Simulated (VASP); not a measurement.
# LaN (Pm-3m) in VASP: further runs

The runs below take LaN through single point, with PBEsol, LDA, PBE.

Everything below comes from runs of VASP 6.6.1. Logs are shortened: lines on timing, memory, paths and dates and some standing lists are left out, and cuts for length are marked.

**1. The cell of the first run**

Symmetry: Pm-3m, No. 221, cubic system. Conventional cell: a = 3.124 Å, b = 3.124 Å, c = 3.124 Å, α = 90.00°, β = 90.00°, γ = 90.00°. Within 3.6 Å of La (site symmetry m-3m) lie 8 N at 2.71 Å and 6 La at 3.12 Å. Within 3.6 Å of N (site symmetry m-3m) lie 8 La at 2.71 Å and 6 N at 3.12 Å.

**2. Single point, PBEsol**

Input file INCAR:

```
  ALGO = Normal
  EDIFF = 1E-6
  ENCUT = 600
  GGA = PS
  GGA_COMPAT = F
  ISIF = 2
  ISMEAR = -1
  LASPH = T
  LCHARG = T
  LELF = T
  LMAXMIX = 6
  LREAL = F
  LVHAR = T
  LWAVE = F
  NBANDS = 15
  NELM = 200
  PREC = Accurate
  SIGMA = 0.02
```

Input file KPOINTS:

```
k-points
0
Gamma
  8 8 8
```

Input file POSCAR:

```
LaN
1.0
    3.1240518613      0.0000000000      0.0000000000
    0.0000000000      3.1240518613      0.0000000000
    0.0000000000      0.0000000000      3.1240518613
La N
1 1
Direct
    0.0000000000      0.0000000000      0.0000000000
    0.5000000000      0.5000000000      0.5000000000
```

Potentials or basis: VASP PAW PBE potentials, release 64 (La, N).

On the command line:

```
> cat potpaw_PBE.64/La/POTCAR potpaw_PBE.64/N/POTCAR > POTCAR
> mpirun -np 1 vasp_std > vasp.out
```

OUTCAR:

```text
EDIFF = 1E-6
   ENCUT = 600
   GGA = PS
   ISIF = 2
   ISMEAR = -1
   LASPH = T
   LREAL = F
   NELM = 200
   PREC = Accurate

 ion  position               nearest neighbor table
   1  0.000  0.000  0.000-   2 2.71   2 2.71   2 2.71   2 2.71   2 2.71   2 2.71   2 2.71   2 2.71

   2  0.500  0.500  0.500-   1 2.71   1 2.71   1 2.71   1 2.71   1 2.71   1 2.71   1 2.71   1 2.71

  LATTYP: Found a simple cubic cell.
 ALAT       =     3.1240518613

  Lattice vectors:

 A1 = (   3.1240518613,   0.0000000000,   0.0000000000)
 A2 = (   0.0000000000,   3.1240518613,   0.0000000000)
 A3 = (   0.0000000000,   0.0000000000,   3.1240518613)

Analysis of symmetry for initial positions (statically):
=====================================================================
 Subroutine PRICEL returns:
 Original cell was already a primitive cell.

 Routine SETGRP: Setting up the symmetry group for a
 simple cubic supercell.

 Subroutine GETGRP returns: Found 48 space group operations
 (whereof 48 operations were pure point group operations)
 out of a pool of 48 trial point group operations.

The static configuration has the point symmetry O_h .

Analysis of symmetry for dynamics (positions and initial velocities):
=====================================================================
 Subroutine PRICEL returns:
 Original cell was already a primitive cell.

 Routine SETGRP: Setting up the symmetry group for a
 simple cubic supercell.

 Subroutine GETGRP returns: Found 48 space group operations
 (whereof 48 operations were pure point group operations)
 out of a pool of 48 trial point group operations.

The dynamic configuration has the point symmetry O_h .

 Subroutine INISYM returns: Found 48 space group operations
 (whereof 48 operations are pure point group operations),
 and found     1 'primitive' translations

----------------------------------------------------------------------------------------

                                     Primitive cell

  volume of cell :      30.4898

  direct lattice vectors                    reciprocal lattice vectors
     3.124051861  0.000000000  0.000000000     0.320097119  0.000000000  0.000000000
     0.000000000  3.124051861  0.000000000     0.000000000  0.320097119  0.000000000
     0.000000000  0.000000000  3.124051861     0.000000000  0.000000000  0.320097119

  length of vectors
     3.124051861  3.124051861  3.124051861     0.320097119  0.320097119  0.320097119

  position of ions in fractional coordinates (direct lattice)
     0.000000000  0.000000000  0.000000000
     0.500000000  0.500000000  0.500000000

  ion indices of the primitive-cell ions
   primitive index   ion index
                 1           1
                 2           2

----------------------------------------------------------------------------------------

 KPOINTS: k-points

Automatic generation of k-mesh.
 Grid dimensions read from file:
 generate k-points for:    8    8    8

 Generating k-lattice:

  Cartesian coordinates                     Fractional coordinates (reciprocal lattice)
     0.040012140  0.000000000  0.000000000     0.125000000  0.000000000  0.000000000
     0.000000000  0.040012140  0.000000000     0.000000000  0.125000000  0.000000000
     0.000000000  0.000000000  0.040012140     0.000000000  0.000000000  0.125000000

  Length of vectors
     0.040012140  0.040012140  0.040012140

  Shift w.r.t. Gamma in fractional coordinates (k-lattice)
     0.000000000  0.000000000  0.000000000

 Subroutine IBZKPT returns following result:
 ===========================================

 Found     35 irreducible k-points:

 Following reciprocal coordinates:
            Coordinates               Weight
  0.000000  0.000000  0.000000      1.000000
  0.125000  0.000000  0.000000      6.000000
  0.250000  0.000000  0.000000      6.000000
  0.375000  0.000000  0.000000      6.000000
  0.500000  0.000000  0.000000      3.000000
  0.125000  0.125000  0.000000     12.000000
[... 16 lines left out ...]
  0.375000  0.375000  0.125000     24.000000
  0.500000  0.375000  0.125000     24.000000
 [... further k-points ...]
   k-points           NKPTS =     35   k-points in BZ     NKDIM =     35   number of bands    NBANDS=     15
   number of dos      NEDOS =    301   number of ions     NIONS =      2
   total plane-waves  NPLWV =  21952
   dimension x,y,z NGX =    28 NGY =   28 NGZ =   28
   dimension x,y,z NGXF=    56 NGYF=   56 NGZF=   56
   ions per type =               1   1
   NGX,Y,Z   is equivalent  to a cutoff of  14.90, 14.90, 14.90 a.u.
   NGXF,Y,Z  is equivalent  to a cutoff of  29.80, 29.80, 29.80 a.u.
 SYSTEM =  unknown system
   PREC   = accura    normal or accurate (medium, high low for compatibility)
   ISTART =      0    job   : 0-new  1-cont  2-samecut
   ICHARG =      2    charge: 1-file 2-atom 10-const
   ISPIN  =      1    spin polarized calculation?
   LNONCOLLINEAR =      F non collinear calculations
   LSORBIT =      F    spin-orbit coupling
   LASPH  =      T    aspherical Exc in radial PAW
   ENCUT  =  600.0 eV  44.10 Ry    6.64 a.u.   6.24  6.24  6.24*2*pi/ulx,y,z
   NELM   =    200;   NELMIN=  2; NELMDL= -5     # of ELM steps
   EDIFF  = 0.1E-05   stopping-criterion for ELM
   LREAL  =      F    real-space projection
[... 7 lines left out ...]
   TEBEG  =    0.0;   TEEND  =   0.0 temperature during run
   PSTRESS=    0.0 pullay stress
   NELECT =      16.0000    total number of electrons
   NUPDOWN=      -1.0000    fix difference up-down
   EMIN   =  10.00;   EMAX   =-10.00  energy-range for DOS
   EFERMI =   0.00;   METHOD = LEGACY
   ISMEAR =    -1;   SIGMA  =   0.02  broadening in eV -4-tet -1-fermi 0-gaus
   EFERMI_NEDOS =   21; number of points for ismear=-14 and -15
   IALGO  =     38    algorithm
   IMIX   =      4    mixing-type and parameters
     AMIX     =   0.40;   BMIX     =  1.00
     AMIX_MAG =   1.60;   BMIX_MAG =  1.00
  volume/ion in A,a.u.               =      15.24       102.88
  Fermi-wavevector in a.u.,A,eV,Ry     =   1.320474  2.495334 23.723828  1.743652
  Thomas-Fermi vector in A             =   2.450298
   LORBIT       =      0    0 simple, 1 ext, 2 COOP (PROOUT), +10 PAW based schemes
   GGA     = PS    functional components
   LHFCALC =     F    Hartree Fock is set to
   AEXX    =    0.0000 exact exchange contribution
   IVDW    =     0    specifies the selected vdW correction
   LEPSILON=     F    determine dielectric tensor
   LRPA    =     F    only Hartree local field effects (RPA)
 non-spin polarized calculation
  energy-cutoff  :      600.00
  volume of cell :       30.49
 maximum number of plane-waves:      1064
 NGX is ok and might be reduce to    28
   NGX = 13   NGY = 13   NGZ = 13

 number of electron      15.9999999 magnetization

 Free energy of the ion-electron system (eV)
  ---------------------------------------------------
  ext. energy  EPLUGINS =         0.00000000
  ---------------------------------------------------
  free energy    TOTEN  =       -15.68763735 eV

  energy without entropy =      -15.68722903  energy(sigma->0) =      -15.68743319

 E-fermi :  10.4129     XC(G=0): -11.9480

 val. band max:       10.3298832405   @ k =   0.1250   0.1250   0.0000
 cond. band min:      10.4593630159   @ k =   0.1250   0.0000   0.0000
 fundamental gap:      0.1294797754
 Fermi energy:        10.4128879247

 k-point     1 :       0.0000    0.0000    0.0000
  band No.  band energies     occupation
      1     -21.7314      2.00000
      2      -3.8744      2.00000
      3      -3.8744      2.00000
      4      -3.8744      2.00000
      5      -2.0010      2.00000
      6       9.7016      2.00000
      7       9.7016      2.00000
      8      10.6383      0.00003
      9      10.6383      0.00003
     10      10.6383      0.00003
     11      13.8224      0.00000
     12      13.8224      0.00000
     13      13.8224      0.00000
     14      14.5259      0.00000
     15      14.9155      0.00000

 k-point     2 :       0.1250    0.0000    0.0000
  band No.  band energies     occupation
      1     -21.6656      2.00000
      2      -4.7523      2.00000
      3      -3.8141      2.00000
      4      -3.8141      2.00000
      5      -1.4235      2.00000
      6       9.6142      2.00000
      7       9.8301      2.00000
      8      10.4594      0.17835
      9      10.4594      0.17835
     10      10.8665      0.00000
     11      13.7376      0.00000
     12      13.8414      0.00000
     13      13.8414      0.00000
     14      14.4896      0.00000
     15      14.8417      0.00000

 k-point     3 :       0.2500    0.0000    0.0000
  band No.  band energies     occupation
      1     -21.5003      2.00000
      2      -6.1401      2.00000
      3      -3.6639      2.00000
      4      -3.6639      2.00000
      5      -0.6550      2.00000
      6       8.4734      2.00000
      7       9.9972      2.00000
      8       9.9972      2.00000
      9      10.1835      1.99998
     10      12.3903      0.00000
     11      13.4877      0.00000
     12      13.8997      0.00000
     13      13.8997      0.00000
     14      14.4066      0.00000
     15      14.7346      0.00000
[... 343 lines left out ...]
 k-point    23 :       0.3750    0.3750    0.1250
  band No.  band energies     occupation
      1     -20.8838      2.00000
      2      -6.3337      2.00000
      3      -6.0719      2.00000
      4      -3.7126      2.00000
      5      -1.1960      2.00000
      6       8.0524      2.00000
      7       8.9003      2.00000
      8       9.7503      2.00000
      9      12.9383      0.00000
     10      13.6588      0.00000
     11      13.7515      0.00000
     12      14.0763      0.00000
     13      14.2742      0.00000
     14      14.4459      0.00000
     15      14.6954      0.00000

 k-point    24 :       0.5000    0.3750    0.1250
  band No.  band energies     occupation
      1     -20.8134      2.00000
      2      -6.5772      2.00000
      3      -6.0072      2.00000
      4      -3.6431      2.00000
      5      -1.4571      2.00000
      6       8.2618      2.00000
      7       8.6399      2.00000
      8       9.7593      2.00000
      9      12.8911      0.00000
     10      13.7706      0.00000
     11      13.7753      0.00000
     12      14.1297      0.00000
     13      14.3864      0.00000
     14      14.4909      0.00000
     15      14.5591      0.00000

 [... further k-points ...]
[... 5 lines left out ...]
  --------------------------------------------------------------------------------------
  -------------------------------------------------------------------------------------
  Total       -0.0349517     -0.0349517     -0.0349517     -0.0000000     -0.0000000      0.0000000
  in kB       -1.8366383     -1.8366383     -1.8366383     -0.0000000     -0.0000000      0.0000000
  external PRESSURE =      -1.8366383 kB  Pullay stress =       0.0000000 kB

 VOLUME and BASIS-vectors are now :
 -----------------------------------------------------------------------------
  energy-cutoff  :      600.00
  volume of cell :       30.49
      direct lattice vectors                 reciprocal lattice vectors
     3.124051861  0.000000000  0.000000000     0.320097119  0.000000000  0.000000000
     0.000000000  3.124051861  0.000000000     0.000000000  0.320097119  0.000000000
     0.000000000  0.000000000  3.124051861     0.000000000  0.000000000  0.320097119

 POSITION                                       TOTAL-FORCE (eV/Angst)
 -----------------------------------------------------------------------------------
      0.00000      0.00000      0.00000         0.000000      0.000000      0.000000
      1.56203      1.56203      1.56203         0.000000      0.000000      0.000000
 -----------------------------------------------------------------------------------
    total drift:                                0.000000      0.000000      0.000000

  FREE ENERGIE OF THE ION-ELECTRON SYSTEM (eV)
  ---------------------------------------------------
  free  energy   TOTEN  =       -15.6876373520 eV

  energy  without entropy=      -15.6872290312  energy(sigma->0) =      -15.68743319
```

Run time: 17 s. Hardware: 1 thread of Intel Xeon 6975P-C (Granite Rapids), shared host; peak memory 0.18 GiB.

What came out:

```
Free energy            : -15.6876 eV
Pressure               : -0.2 GPa
Band gap on the k mesh : zero (bands 8 and 9 overlap by 0.45 eV)
```

Caveat: the PAW data sets were made with another functional, which shifts forces and pressure a little; spin-orbit coupling is left out, which moves the levels of the heavy elements.

**3. Single point, LDA**

This run uses another cell than the first one, of 14.88 Å³/atom.

Input file INCAR:

```
SYSTEM = LaN
PREC = Accurate
ENCUT = 600
EDIFF = 1E-6
ISMEAR = -1
SIGMA = 0.02
LREAL = .FALSE.
LASPH = .TRUE.
NELM = 200
ALGO = Normal
ISIF = 2
LWAVE = .FALSE.
LCHARG = .TRUE.
LELF = .TRUE.
LVHAR = .TRUE.
NBANDS = 15
GGA_COMPAT = .FALSE.
LMAXMIX = 6
```

Input file KPOINTS:

```
Automatic mesh
0
G
  8 8 8
  0 0 0
```

Input file POSCAR:

```
LaN
1.0
    3.0991204258      0.0000000000      0.0000000000
    0.0000000000      3.0991204258      0.0000000000
    0.0000000000      0.0000000000      3.0991204258
La N
1 1
Direct
    0.0000000000      0.0000000000      0.0000000000
    0.5000000000      0.5000000000      0.5000000000
```

Potentials or basis: VASP PAW LDA potentials, release 64 (La, N).

On the command line:

```
> cat potpaw_LDA.64/La/POTCAR potpaw_LDA.64/N/POTCAR > POTCAR
> mpirun -np 1 vasp_std > vasp.out
```

Wall time 14 s (1 thread of Intel Xeon 6975P-C (Granite Rapids), shared host); peak memory 0.16 GiB.

The run converged. Its results:

| Property | Result |
| --- | --- |
| Free energy | -16.5458 eV |
| Pressure | -0.1 GPa |
| Band gap on the k mesh | zero (bands 8 and 9 overlap by 0.48 eV) |

Levels at points of the mesh, in eV from the Fermi level:
| k point | band 5 | band 6 | band 7 | band 8 | band 9 | band 10 | band 11 | band 12 |
| --- | --- | --- | --- | --- | --- | --- | --- | --- |
| (0.00, 0.00, 0.00) | -12.28 | -0.74 | -0.74 | 0.23 | 0.23 | 0.23 | 3.29 | 3.29 |
| (0.50, 0.00, 0.00) | -10.01 | -3.46 | -1.15 | -1.15 | 0.48 | 2.39 | 3.04 | 3.47 |
| (0.50, 0.50, 0.00) | -12.20 | -0.99 | -0.99 | -0.30 | 1.76 | 3.24 | 3.39 | 3.39 |
| (0.50, 0.50, 0.50) | -11.22 | -4.63 | -4.63 | -4.63 | 3.48 | 3.48 | 3.48 | 3.97 |

Caveat: spin-orbit coupling is left out, which moves the levels of the heavy elements.

(Continued in part 2 of 2.)
